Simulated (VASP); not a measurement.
Level of theory: HSE06 screened hybrid, VASP's PBE PAW potentials (set 64) (plane waves; VASP).

VASP ran on this input.

KPOINTS:
```
K-points
0
gamma
 1 1 1
```

**INCAR**
```
! general
SYSTEM   = B31N31Si
PREC     = Normal
ENCUT    = 400
LREAL    = Auto
LASPH    = T
ISYM     = 0
NELECT   = 251.0

! electronic loop
EDIFF    = 1E-5
NELM     = 50
NELMIN   = 4
ALGO     = Normal

! smearing
ISMEAR   = 0
SIGMA    = 0.05

! functional
GGA      = PE
LHFCALC  = T
AEXX     = 0.25
HFSCREEN = 0.2
PRECFOCK = Fast

! spin
ISPIN    = 2
MAGMOM   = 63*0.0476
NUPDOWN  = 3

! ions
ISIF     = 0

! output
LWAVE    = F
LCHARG   = F
LORBIT   = 10
```

File POSCAR:
```
B31N31Si
1
    7.2488848259     0.0000000000     0.0000000000
    0.0000000000     7.2488848259     0.0000000000
    0.0000000000     0.0000000000     7.2488848259
B N Si
31 31 1
Direct
  0.5031267363   0.0034749764   0.0038819375
  0.7546936662   0.2489175724   0.9984030636
  0.7546600330   0.9979642956   0.2493125971
  0.0030769869   0.0009105562   0.0012648483
  0.2537419762   0.2528965929   0.0038677605
  0.4992647778   0.5042764419   0.9984248482
  0.7518186815   0.7521173403   0.9982220067
  0.2537577273   0.0034832482   0.2533330704
  0.7538708619   0.5036070383   0.2360313782
  0.4992085547   0.9979879626   0.5047342554
  0.7538161047   0.2357573022   0.5038855861
  0.7517716005   0.9978723275   0.7524613315
  0.0024679586   0.5014449937   0.9981548961
  0.2511661644   0.7527319283   0.0012332829
  0.0030271719   0.2503112276   0.2506942040
  0.2483342098   0.5043075669   0.2492961796
  0.5006339451   0.7527103792   0.2506890852
  0.0024226895   0.9978579099   0.5018081995
  0.2483476351   0.2488549660   0.5047414628
  0.4862480405   0.5034456815   0.5038550222
  0.7489454373   0.7477244314   0.4989428336
  0.2511039027   0.0008040121   0.7531774817
  0.5006517728   0.2502523577   0.7531319536
  0.7489438408   0.4985652905   0.7481398203
  0.0005912088   0.7502077680   0.2500806400
  0.9980175845   0.4985728897   0.4989437288
  0.2482174439   0.7520373389   0.5017998614
  0.0005487355   0.2497139516   0.7505866075
  0.2482185474   0.5013723819   0.7524488615
  0.4999899042   0.7501472023   0.7505804438
  0.0001599620   0.7497533126   0.7501352342
  0.6375793232   0.1249567451   0.1254135411
  0.8817990061   0.3767435810   0.1229122780
  0.8817495917   0.1225976430   0.3770596231
  0.1294111238   0.1278249598   0.1282250479
  0.3752879164   0.3871701925   0.1252879492
  0.6270208396   0.6315240308   0.1229584490
  0.8792165986   0.8755156074   0.1260996165
  0.3753035615   0.1248785365   0.3876199545
  0.8731917270   0.6228992450   0.3741563932
  0.6269706540   0.1225970590   0.6318514610
  0.8731464976   0.3738182275   0.6232530204
  0.8792067717   0.1257216945   0.8759105125
  0.1259486381   0.6288720561   0.1260848980
  0.3781289935   0.8791099701   0.1282270912
  0.1270891738   0.3770489335   0.3774893080
  0.3730944048   0.6314015464   0.3770388402
  0.6274038009   0.8767302390   0.3774934465
  0.1259136409   0.1256970788   0.6293019576
  0.3730911703   0.3766247311   0.6318067736
  0.6242588323   0.6228598601   0.6232688353
  0.8764481657   0.8745215867   0.6264734539
  0.3781241744   0.1278016713   0.8795235049
  0.6274535756   0.3770463817   0.8771663035
  0.8764692711   0.6261308281   0.8748829366
  0.1262744591   0.8758273501   0.3772271993
  0.1249000456   0.6260843772   0.6264637609
  0.3760481033   0.8754919685   0.6292963711
  0.1262495405   0.3768326573   0.8762011781
  0.3760907881   0.6288188146   0.8759156519
  0.6271619689   0.8759195272   0.8763049126
  0.1272845103   0.8769048456   0.8773304820
  0.5464552698   0.2960228101   0.2964847664
```

POTCAR, in this order: B N Si (PBE.64 set). Program: vasp_gam. Read from the step before: WAVECAR.

Output of the run:

**OSZICAR**
```
       N       E                     dE             d eps       ncg     rms          rms(c)
DAV:   1    -0.637532276049E+03   -0.63753E+03   -0.76776E+00   632   0.834E+00    0.360E+00
DAV:   2    -0.637569361382E+03   -0.37085E-01   -0.12988E-01   706   0.878E-01    0.252E+00
DAV:   3    -0.637551738027E+03    0.17623E-01   -0.11514E-02   728   0.289E-01    0.146E+00
DAV:   4    -0.637546775169E+03    0.49629E-02   -0.60220E-03   728   0.188E-01    0.830E-01
DAV:   5    -0.637545525328E+03    0.12498E-02   -0.12292E-03   728   0.900E-02    0.467E-01
DAV:   6    -0.637545122698E+03    0.40263E-03   -0.27713E-04   722   0.481E-02    0.259E-01
DAV:   7    -0.637545004949E+03    0.11775E-03   -0.85822E-05   716   0.278E-02    0.143E-01
DAV:   8    -0.637544971150E+03    0.33799E-04   -0.19025E-05   428   0.142E-02    0.811E-02
DAV:   9    -0.637544961309E+03    0.98410E-05   -0.72387E-06   426   0.910E-03
   1 F= -.63754496E+03 E0= -.63754496E+03  d E =-.386431E-12  mag=     3.0000
```

OUTCAR:
```
------------------------ aborting loop because EDIFF is reached ----------------------------------------
  volume of cell :      380.90
      direct lattice vectors                 reciprocal lattice vectors
     7.248884826  0.000000000  0.000000000     0.137952254  0.000000000  0.000000000
     0.000000000  7.248884826  0.000000000     0.000000000  0.137952254  0.000000000
     0.000000000  0.000000000  7.248884826     0.000000000  0.000000000  0.137952254
  FREE ENERGIE OF THE ION-ELECTRON SYSTEM (eV)
  ---------------------------------------------------
  free  energy   TOTEN  =      -637.5449613091 eV

  energy  without entropy=     -637.5449613091  energy(sigma->0) =     -637.54496131

  exchange ACFDT corr.  =         0.00000000  see jH, gK, PRB 81, 115126

 total charge

# of ion       s       p       d       tot
------------------------------------------
    1        0.668   1.317   0.000   1.986
    2        0.678   1.348   0.000   2.025
    3        0.678   1.348   0.000   2.025
    4        0.673   1.334   0.000   2.007
    5        0.668   1.318   0.000   1.986
    6        0.678   1.347   0.000   2.025
    7        0.679   1.352   0.000   2.031
    8        0.668   1.318   0.000   1.986
    9        0.679   1.310   0.000   1.989
   10        0.678   1.348   0.000   2.025
   11        0.679   1.310   0.000   1.989
   12        0.679   1.351   0.000   2.030
   13        0.679   1.352   0.000   2.031
   14        0.673   1.334   0.000   2.007
   15        0.673   1.330   0.000   2.003
   16        0.678   1.347   0.000   2.025
   17        0.673   1.330   0.000   2.004
   18        0.679   1.351   0.000   2.030
   19        0.678   1.347   0.000   2.025
   20        0.679   1.310   0.000   1.989
   21        0.672   1.329   0.000   2.001
   22        0.673   1.334   0.000   2.007
   23        0.673   1.330   0.000   2.003
   24        0.672   1.329   0.000   2.001
   25        0.676   1.338   0.000   2.013
   26        0.672   1.328   0.000   2.000
   27        0.679   1.351   0.000   2.030
   28        0.676   1.338   0.000   2.013
   29        0.679   1.351   0.000   2.030
   30        0.676   1.337   0.000   2.013
   31        0.676   1.341   0.000   2.017
   32        1.232   2.701   0.000   3.933
   33        1.233   2.702   0.000   3.935
   34        1.233   2.702   0.000   3.935
   35        1.228   2.706   0.000   3.934
   36        1.232   2.701   0.000   3.934
   37        1.233   2.702   0.000   3.935
   38        1.230   2.716   0.000   3.946
   39        1.232   2.701   0.000   3.934
   40        1.227   2.691   0.000   3.917
   41        1.233   2.702   0.000   3.935
   42        1.227   2.691   0.000   3.917
   43        1.230   2.716   0.000   3.946
   44        1.230   2.716   0.000   3.946
   45        1.228   2.706   0.000   3.934
   46        1.228   2.696   0.000   3.924
   47        1.233   2.702   0.000   3.935
   48        1.228   2.696   0.000   3.925
   49        1.230   2.716   0.000   3.946
   50        1.233   2.702   0.000   3.935
   51        1.227   2.690   0.000   3.917
   52        1.228   2.704   0.000   3.931
   53        1.228   2.706   0.000   3.934
   54        1.228   2.696   0.000   3.925
   55        1.228   2.704   0.000   3.932
   56        1.232   2.704   0.000   3.937
   57        1.228   2.704   0.000   3.932
   58        1.230   2.716   0.000   3.946
   59        1.232   2.705   0.000   3.937
   60        1.230   2.716   0.000   3.946
   61        1.232   2.704   0.000   3.936
   62        1.230   2.709   0.000   3.939
   63        0.693   0.943   0.000   1.636
--------------------------------------------------
tot         59.770 126.169   0.000 185.940

 magnetization (x)

# of ion       s       p       d       tot
------------------------------------------
    1       -0.001  -0.000   0.000  -0.002
    2       -0.001   0.001   0.000   0.000
    3       -0.001   0.001   0.000   0.000
    4       -0.001  -0.000   0.000  -0.001
    5       -0.001  -0.000   0.000  -0.002
    6       -0.001   0.001   0.000   0.000
    7        0.000   0.010   0.000   0.010
    8       -0.001  -0.000   0.000  -0.002
    9        0.035   0.180   0.000   0.216
   10       -0.001   0.001   0.000   0.000
   11        0.035   0.180   0.000   0.216
   12        0.000   0.010   0.000   0.010
   13        0.000   0.010   0.000   0.010
   14       -0.001  -0.000   0.000  -0.001
   15       -0.002   0.001   0.000  -0.001
   16       -0.001   0.001   0.000   0.000
   17       -0.002   0.001   0.000  -0.001
   18        0.000   0.010   0.000   0.010
   19       -0.001   0.001   0.000   0.000
   20        0.036   0.180   0.000   0.216
   21       -0.001   0.002   0.000   0.001
   22       -0.001  -0.000   0.000  -0.001
...
```
(Selected blocks of OUTCAR.)

File OUTCAR:
```
 val. band max:        8.8159995630   @ k =   0.0000   0.0000   0.0000

 cond. band min:       7.1450017117   @ k =   0.0000   0.0000   0.0000


 Fermi energy:         9.0644497897

 spin component 1

 k-point     1 :       0.0000    0.0000    0.0000
  band No.  band energies     occupation
      1     -15.4836      1.00000
      2     -13.5290      1.00000
      3     -13.5278      1.00000
      4     -13.4581      1.00000
      5     -13.4560      1.00000
      6     -13.2654      1.00000
      7     -13.1110      1.00000
      8     -11.8037      1.00000
      9     -11.7207      1.00000
     10     -11.7186      1.00000
     11     -11.7114      1.00000
     12     -11.7109      1.00000
     13     -11.6390      1.00000
     14     -11.6361      1.00000
     15     -11.6157      1.00000
     16     -11.5264      1.00000
     17     -11.5252      1.00000
     18     -11.4228      1.00000
     19     -11.2587      1.00000
     20     -11.0745      1.00000
     21     -11.0735      1.00000
     22     -11.0102      1.00000
     23     -10.2467      1.00000
     24      -9.5974      1.00000
     25      -9.5967      1.00000
     26      -9.5040      1.00000
     27      -9.4151      1.00000
     28      -9.2969      1.00000
     29      -9.2957      1.00000
     30      -9.2059      1.00000
     31      -9.2048      1.00000
     32      -5.0521      1.00000
     33      -4.9966      1.00000
     34      -4.9957      1.00000
     35      -4.9828      1.00000
     36      -3.6944      1.00000
     37      -3.1925      1.00000
     38      -3.1921      1.00000
     39      -3.1108      1.00000
     40      -1.9629      1.00000
     41      -1.9125      1.00000
     42      -1.9118      1.00000
     43      -1.8270      1.00000
     44      -1.8261      1.00000
     45      -1.7969      1.00000
     46      -1.7945      1.00000
     47      -1.7844      1.00000
     48      -1.7280      1.00000
     49      -1.7268      1.00000
...
```

NUPDOWN holds the total moment at 3 μB (a quartet). The lowest empty spin-down level (7.145 eV) lies below the highest filled spin-up level (8.816 eV), so this is a constrained state, probably an excited one: the "val. band max" and "cond. band min" lines give no gap, and a doublet should be tried before the energy is taken as the ground state's.

The cell is charged, with a uniform compensating background. The supercell is sampled at Γ alone, which is coarse: total energies, pressure and levels can be off, energies of defects by several tenths of an eV.

The cell is a supercell with a defect, built from BN (zinc blende): Si_N-vac_B, charge +1. The cell's shape comes from a PBE relaxation.
